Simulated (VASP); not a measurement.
# CsInH4 in VASP: notebook, part 2 of 2

VASP 6.6.1.

## (4) Single point, PBEsol (atoms displaced along a vibrational mode)

INCAR

```
SYSTEM = CsInH4
PREC = Accurate
ENCUT = 520
EDIFF = 1E-6
ISMEAR = 0
SIGMA = 0.02
LREAL = .False.
LASPH = .True.
NELM = 80
ALGO = Normal
ISIF = 2
LWAVE = .False.
LCHARG = .False.
GGA = PS
NBANDS = 38
```

KPOINTS

```
Automatic mesh
0
Gamma
  4 4 2
  0 0 0
```

POSCAR

```
CsInH4
1.0
    3.6728192677     -3.6736849160      0.0000000000
    3.6728192677      3.6736849160      0.0000000000
    0.0000000000      0.0000000000      9.3088963442
Cs In H
2 2 8
Direct
   -0.0003908261     -0.0003908261      0.5000000000
    0.0003908261      0.0003908261      0.0000000000
    0.5000427737      0.4999572263      0.2500000000
    0.4999572263      0.5000427737      0.7500000000
    0.7701948877      0.4927662619      0.3654331386
    0.7859174899      0.5072662866      0.8530638079
    0.2140825101      0.4927337134      0.3530638079
    0.2298051123      0.5072337381      0.8654331386
    0.5072337381      0.2298051123      0.1345668614
    0.4927337134      0.2140825101      0.6469361921
    0.5072662866      0.7859174899      0.1469361921
    0.4927662619      0.7701948877      0.6345668614
```

Run with:

```sh
$ cat potpaw_PBE.64/Cs_sv/POTCAR potpaw_PBE.64/In_d/POTCAR potpaw_PBE.64/H/POTCAR > POTCAR
$ mpirun -np 1 vasp_std > vasp.out
```

It took 4 min on 1 thread of Intel Xeon 8259CL, shared host; peak memory 0.39 GiB.

It converged, with:

- Free energy: -34.4965 eV
- Pressure: -0.1 GPa
- Largest force: 0.030 eV/Å
- Band gap on the k mesh: 3.22 eV

Forces in eV/Å, atoms in the order of the input:
```
Cs  -0.030  0.000  0.000
Cs   0.030  0.000  0.000
In   0.000 -0.003  0.000
In   0.000  0.003  0.000
H   -0.019  0.015 -0.014
H   -0.013  0.014 -0.021
H    0.013 -0.014 -0.021
H    0.019 -0.015 -0.014
H    0.019  0.015  0.014
H    0.013  0.014  0.021
H   -0.013 -0.014  0.021
H   -0.019 -0.015  0.014
```

Levels at points of the mesh, in eV from the valence-band top:
| k point | band 24 | band 25 | band 26 | band 27 | band 28 | band 29 |
| --- | --- | --- | --- | --- | --- | --- |
| (0.00, 0.00, 0.00) | -0.50 | -0.40 | -0.40 | 3.41 | 3.99 | 4.05 |
| (0.50, 0.00, 0.00) | -0.68 | -0.68 | -0.36 | 3.28 | 4.13 | 4.52 |
| (0.50, 0.50, 0.00) | -1.76 | -1.46 | 0.00 | 3.71 | 4.35 | 4.35 |
| (0.00, 0.00, 0.50) | -0.45 | -0.45 | -0.45 | 3.22 | 3.22 | 4.82 |
| (0.50, 0.00, 0.50) | -1.08 | -0.53 | -0.53 | 3.95 | 3.95 | 4.80 |
| (0.50, 0.50, 0.50) | -1.80 | -0.76 | -0.76 | 4.66 | 4.66 | 4.70 |

Caveat: the cell differs from its parent crystal (atoms displaced along a vibrational mode); the PAW data sets were made with another functional, which shifts forces and pressure a little; spin-orbit coupling is left out, which moves the levels of the heavy elements.

## (5) Relaxation of cell and atoms, PBEsol

INCAR

```
PREC     = Accurate       # precision mode
ENCUT    = 600            # plane-wave cutoff, eV
EDIFF    = 1E-7           # SCF threshold, eV
ISMEAR   = 0              # smearing method
SIGMA    = 0.02           # smearing width, eV
LREAL    = False          # projectors in reciprocal space
LASPH    = True           # aspherical terms in the spheres
NELM     = 60             # most SCF steps
ALGO     = Normal         # electronic algorithm
ISIF     = 3              # what is computed and relaxed
LWAVE    = False          # write WAVECAR
LCHARG   = False          # write CHGCAR
GGA      = PS             # functional
IBRION   = 2              # ionic algorithm
NSW      = 100            # ionic steps
EDIFFG   = -0.005         # ionic threshold
```

KPOINTS

```
Automatic mesh
0
Gamma
  4 4 4
```

POSCAR

```
CsInH4
1.0
    3.6494603999     -3.6946745425      0.0000000000
    3.6494603999      3.6946745425      0.0000000000
    0.0000000000      0.0000000000      4.6518310238
Cs In H
1 1 4
Direct
    0.0000000000      0.0000000000      0.0000000000
    0.5000000000      0.5000000000      0.5000000000
    0.7788136641      0.5015734210      0.7177822777
    0.2211863359      0.4984265790      0.7177822777
    0.4984265790      0.2211863359      0.2822177223
    0.5015734210      0.7788136641      0.2822177223
```

Potentials or basis: VASP PAW PBE potentials, release 64 (Cs_sv, In_d, H).

Run with:

```sh
$ cat potpaw_PBE.64/Cs_sv/POTCAR potpaw_PBE.64/In_d/POTCAR potpaw_PBE.64/H/POTCAR > POTCAR
$ mpirun -np 1 vasp_std > vasp.out
```

OUTCAR:

```text
PREC = Accurate
   ENCUT = 600
   EDIFF = 1E-7
   ISMEAR = 0
   LREAL = False
   LASPH = True
   NELM = 60
   ISIF = 3
   GGA = PS
   IBRION = 2
   NSW = 100
   EDIFFG = -0.005

 ion  position               nearest neighbor table
   1  0.000  0.000  0.000-
   2  0.500  0.500  0.500-   3 1.77   4 1.77   5 1.77   6 1.77
   3  0.779  0.502  0.718-   2 1.77
   4  0.221  0.498  0.718-   2 1.77
   5  0.498  0.221  0.282-   2 1.77
   6  0.502  0.779  0.282-   2 1.77

  LATTYP: Found a base centered orthorhombic cell.
 ALAT       =     7.2989207998
 B/A-ratio  =     1.0123892679
 C/A-ratio  =     0.6373313468

  Lattice vectors:

 A1 = (   3.6494603999,  -3.6946745425,   0.0000000000)
 A2 = (   3.6494603999,   3.6946745425,   0.0000000000)
 A3 = (   0.0000000000,   0.0000000000,   4.6518310238)

Analysis of symmetry for initial positions (statically):
=====================================================================
 Subroutine PRICEL returns:
 Original cell was already a primitive cell.

 Routine SETGRP: Setting up the symmetry group for a
 base centered orthorhombic supercell.

 Subroutine GETGRP returns: Found  4 space group operations
 (whereof  4 operations were pure point group operations)
 out of a pool of  8 trial point group operations.

The static configuration has the point symmetry D_2 .

Analysis of symmetry for dynamics (positions and initial velocities):
=====================================================================
 Subroutine PRICEL returns:
 Original cell was already a primitive cell.

 Routine SETGRP: Setting up the symmetry group for a
 base centered orthorhombic supercell.

 Subroutine GETGRP returns: Found  4 space group operations
 (whereof  4 operations were pure point group operations)
 out of a pool of  8 trial point group operations.

[... 123 lines left out ...]
     AMIX     =   0.40;   BMIX     =  1.00
     AMIX_MAG =   1.60;   BMIX_MAG =  1.00
  volume/ion in A,a.u.               =      20.91       141.09
  Fermi-wavevector in a.u.,A,eV,Ry     =   0.968827  1.830818 12.770786  0.938626
  Thomas-Fermi vector in A             =   2.098829
   LORBIT       =      0    0 simple, 1 ext, 2 COOP (PROOUT), +10 PAW based schemes
   GGA     = PS    functional components
   LHFCALC =     F    Hartree Fock is set to
   AEXX    =    0.0000 exact exchange contribution
   IVDW    =     0    specifies the selected vdW correction
   LEPSILON=     F    determine dielectric tensor
   LRPA    =     F    only Hartree local field effects (RPA)
 conjugate gradient relaxation of ions
 non-spin polarized calculation
 Gauss-broadening in eV      SIGMA  =   0.02
  energy-cutoff  :      600.00
  volume of cell :      125.45
 maximum number of plane-waves:      4226
 NGX is ok and might be reduce to    42
   NGX = 21   NGY = 21   NGZ = 19

--------------------------------------- Ionic step        1  -------------------------------------------

 number of electron      26.0000001 magnetization

 Free energy of the ion-electron system (eV)
  ---------------------------------------------------
  ext. energy  EPLUGINS =         0.00000000
  ---------------------------------------------------
  free energy    TOTEN  =       -17.24826232 eV

  energy without entropy =      -17.24826232  energy(sigma->0) =      -17.24826232

------------------------ aborting loop because EDIFF is reached ----------------------------------------

  FORCE on cell =-STRESS in cart. coord.  units (eV):
  Direction    XX          YY          ZZ          XY          YZ          ZX
  --------------------------------------------------------------------------------------
  -------------------------------------------------------------------------------------
  Total        0.0162313     -0.0638794     -0.0106136      0.0000000      0.0000000      0.0000000
  in kB        0.2073023     -0.8158547     -0.1355547      0.0000000      0.0000000      0.0000000
  external PRESSURE =      -0.2480357 kB  Pullay stress =       0.0000000 kB
[... 101 lines left out ...]
  FREE ENERGIE OF THE ION-ELECTRON SYSTEM (eV)
  ---------------------------------------------------
  free  energy   TOTEN  =       -17.2483640341 eV

  energy  without entropy=      -17.2483640341  energy(sigma->0) =      -17.24836403

[... ionic steps 4 to 8 ...]

--------------------------------------- Ionic step        9  -------------------------------------------

 number of electron      26.0000002 magnetization

------------------------ aborting loop because EDIFF is reached ----------------------------------------
[... 75 lines left out ...]
--------------------------------------- Ionic step       11  -------------------------------------------

 number of electron      26.0000003 magnetization

 Free energy of the ion-electron system (eV)
  ---------------------------------------------------
  ext. energy  EPLUGINS =         0.00000000
  ---------------------------------------------------
  free energy    TOTEN  =       -17.24863807 eV

  energy without entropy =      -17.24863807  energy(sigma->0) =      -17.24863807

 E-fermi :  -0.2567     XC(G=0):  -7.4671

 val. band max:       -0.3914063021   @ k =   0.5000   0.5000   0.0000
 cond. band min:       2.8482130634   @ k =   0.0000   0.0000   0.2500
 fundamental gap:      3.2396193654
 Fermi energy:        -0.2566761713

 k-point     1 :       0.0000    0.0000    0.0000
  band No.  band energies     occupation
      1     -21.1058      2.00000
      2     -12.8571      2.00000
      3     -12.8346      2.00000
      4     -12.8344      2.00000
      5     -12.6552      2.00000
      6     -12.6417      2.00000
[... 442 lines left out ...]
  FREE ENERGIE OF THE ION-ELECTRON SYSTEM (eV)
  ---------------------------------------------------
  free  energy   TOTEN  =       -17.2486380747 eV

  energy  without entropy=      -17.2486380747  energy(sigma->0) =      -17.24863807

 reached required accuracy - stopping structural energy minimisation
```

OSZICAR:

```text
N       E                     dE             d eps       ncg     rms          rms(c)
DAV:   1     0.192036807783E+03    0.19204E+03   -0.12501E+04   714   0.160E+03
DAV:   2     0.326991113380E+01   -0.18877E+03   -0.18461E+03   794   0.324E+02
DAV:   3    -0.178555383814E+02   -0.21125E+02   -0.21052E+02   784   0.111E+02
[... 87 lines left out ...]
DAV:   2    -0.172486890311E+02    0.98685E-04   -0.27639E-04   936   0.192E-01    0.341E-02
DAV:   3    -0.172486381744E+02    0.50857E-04   -0.13908E-04   961   0.149E-01    0.941E-03
DAV:   4    -0.172486383436E+02   -0.16920E-06   -0.14090E-05   917   0.394E-02    0.743E-03
DAV:   5    -0.172486381139E+02    0.22963E-06   -0.66739E-07  1103   0.106E-02    0.222E-03
DAV:   6    -0.172486380747E+02    0.39267E-07   -0.13229E-07   662   0.471E-03
  11 F= -.17248638E+02 E0= -.17248638E+02  d E =-.485502E-04
```

Wall time 8.3 min (1 thread of Intel Xeon 8259CL, shared host); peak memory 0.3 GiB.

Results:

```
Free energy                           : -17.2486 eV
Relaxed volume                        : 20.98 Å³/atom
Relaxed cell                          : a = 5.197 Å, b = 5.197 Å, c = 4.661 Å, α = 90.00°, β = 90.00°, γ = 90.06°
Space group after relaxing (to 0.1 Å) : P-4m2 (No. 115)
Energy gained by relaxing             : 0.1 meV/atom
Ionic steps                           : 11
Pressure after relaxing               : 0.0 GPa
Band gap on the k mesh                : 3.24 eV (least direct gap 3.64 eV)
```

Forces on the atoms (eV/Å):
```
Cs   0.000  0.000  0.000
In   0.000  0.000  0.000
H    0.000 -0.001 -0.002
H    0.000  0.001 -0.002
H    0.000 -0.001  0.002
H    0.000  0.001  0.002
```

The path:
```
step  energy change (eV)  largest force (eV/Å)  pressure (GPa)  volume (Å³)
   1              0.0000                0.0180           -0.02       125.45
   2             -0.0001                0.0091            0.01       125.39
   3             -0.0001                0.0071            0.04       125.34
   4             -0.0002                0.0064            0.03       125.41
   5             -0.0003                0.0057            0.00       125.62
   6             -0.0003                0.0107           -0.04       126.06
   7             -0.0003                0.0076           -0.02       125.85
   8             -0.0003                0.0078            0.01       125.81
   9             -0.0003                0.0081            0.01       125.81
  10             -0.0004                0.0051            0.00       125.84
  11             -0.0004                0.0025           -0.01       125.89
```

Final structure:
```xyz
6
Lattice="3.6728 -3.6769 0.0000 3.6728 3.6769 0.0000 0.0000 0.0000 4.6610" Properties=species:S:1:pos:R:3 pbc="T T T"
Cs    0.0000    0.0000    0.0000
In    3.6728    0.0000    2.3305
H     4.6934   -1.0199    3.3483
H     2.6521    1.0199    3.3483
H     2.6521   -1.0199    1.3127
H     4.6934    1.0199    1.3127
```

Caveat: the PAW data sets were made with another functional, which shifts forces and pressure a little; spin-orbit coupling is left out, which moves the levels of the heavy elements.

## (6) Relaxation of cell and atoms, PBEsol

INCAR

```
  PREC = Accurate
  ENCUT = 600
  EDIFF = 1E-6
  ISMEAR = 0
  SIGMA = 0.01
  LREAL = False
  LASPH = True
  NELM = 100
  ALGO = Normal
  ISIF = 3
  LWAVE = False
  LCHARG = False
  GGA = PS
  IBRION = 2
  NSW = 80
  EDIFFG = -0.001
```

KPOINTS

```
regular mesh
0
Gamma
  4 4 4
```

POSCAR

```
CsInH4
1.0
    3.6687039102     -3.6780109710      0.0000000000
    3.6687039102      3.6780109710      0.0000000000
    0.0000000000      0.0000000000      4.6548086591
Cs In H
1 1 4
Direct
    0.0000000000      0.0000000000      0.0000000000
    0.5000000000      0.5000000000      0.5000000000
    0.7781395796      0.5002206149      0.7183702793
    0.2218604204      0.4997793851      0.7183702793
    0.4997793851      0.2218604204      0.2816297207
    0.5002206149      0.7781395796      0.2816297207
```

Potentials or basis: VASP PAW PBE potentials, release 64 (Cs_sv, In_d, H).

Run with:

```sh
$ cat potpaw_PBE.64/Cs_sv/POTCAR potpaw_PBE.64/In_d/POTCAR potpaw_PBE.64/H/POTCAR > POTCAR
$ mpirun -np 1 vasp_std > vasp.out
```

Run time: 8.5 min. Hardware: 1 thread of Intel Xeon 8259CL, shared host; peak memory 0.3 GiB.

It converged, with:

* Free energy: -17.2487 eV
* Relaxed volume: 20.94 Å³/atom
* Relaxed cell: a = 5.196 Å, b = 5.196 Å, c = 4.655 Å, α = 90.00°, β = 90.00°, γ = 90.06°
* Space group after relaxing (to 0.1 Å): P-4m2 (No. 115)
* Energy gained by relaxing: 0.0 meV/atom
* Ionic steps: 22
* Pressure after relaxing: 0.0 GPa
* Band gap on the k mesh: 3.23 eV (least direct gap 3.64 eV)

Final structure:
```
Cs In H
1.0
     3.67190   -3.67575    0.00000
     3.67190    3.67575    0.00000
     0.00000    0.00000    4.65508
Cs In H
1 1 4
Direct
  0.00000 0.00000 0.00000
  0.50000 0.50000 0.50000
  0.77790 0.50021 0.71827
  0.22210 0.49979 0.71827
  0.49979 0.22210 0.28173
  0.50021 0.77790 0.28173
```

Levels at points of the mesh, in eV from the valence-band top:
```csv
k point,band 11,band 12,band 13,band 14,band 15,band 16
"(0.00, 0.00, 0.00)",-1.21,-0.50,-0.50,3.99,4.05,4.17
"(0.50, 0.00, 0.00)",-2.28,-0.68,-0.68,4.13,5.40,6.22
"(0.50, 0.50, 0.00)",-1.76,-1.76,0.00,3.71,5.30,5.30
"(0.00, 0.00, 0.50)",-2.37,-0.41,-0.40,3.42,4.53,5.32
"(0.50, 0.00, 0.50)",-1.79,-1.46,-0.36,3.28,4.53,5.11
"(0.50, 0.50, 0.50)",-1.85,-1.85,-1.46,4.35,4.35,6.36
```

Caveat: the PAW data sets were made with another functional, which shifts forces and pressure a little; spin-orbit coupling is left out, which moves the levels of the heavy elements.

## (7) The runs side by side

```tsv
task	cell	k mesh	cutoff (eV)	smearing	gap on the mesh (eV)	pressure (GPa)	relaxed volume (Å³/atom)	largest force (eV/Å)
single point	a = 5.195, b = 5.195, c = 4.655 Å, angles 90.0, 90.0, 90.1°, 6 atoms, atomic positions A	4 × 4 × 4	520	gaussian 0.02 eV	3.22	-0.1	-	0.01
single point	a = 5.195, b = 5.195, c = 4.654 Å, 6 atoms, atomic positions B	4 × 4 × 4	520	gaussian 0.01 eV	3.22	-0.1	-	0.01
single point	a = 5.195, b = 5.195, c = 9.309 Å, 12 atoms, atomic positions C	4 × 4 × 2	520	gaussian 0.02 eV	3.22	-0.1	-	0.03
relaxation of cell and atoms	relaxed from a = 5.193, b = 5.193, c = 4.652 Å, angles 90.0, 90.0, 90.7°, 6 atoms, atomic positions D	4 × 4 × 4	600	gaussian 0.02 eV	3.24	0.0	20.98	-
relaxation of cell and atoms	relaxed from a = 5.195, b = 5.195, c = 4.655 Å, angles 90.0, 90.0, 90.1°, 6 atoms, atomic positions A	4 × 4 × 4	600	gaussian 0.01 eV	3.23	0.0	20.94	-
```

Alike in all rows: level PBEsol; potentials or basis VASP PAW PBE potentials, release 64 (Cs_sv, In_d, H); no spin polarisation.

Caveats: the PAW data sets were made with another functional, which shifts forces and pressure a little; spin-orbit coupling is left out, which moves the levels of the heavy elements.

Absolute energies hang on the potentials; compare differences alone.
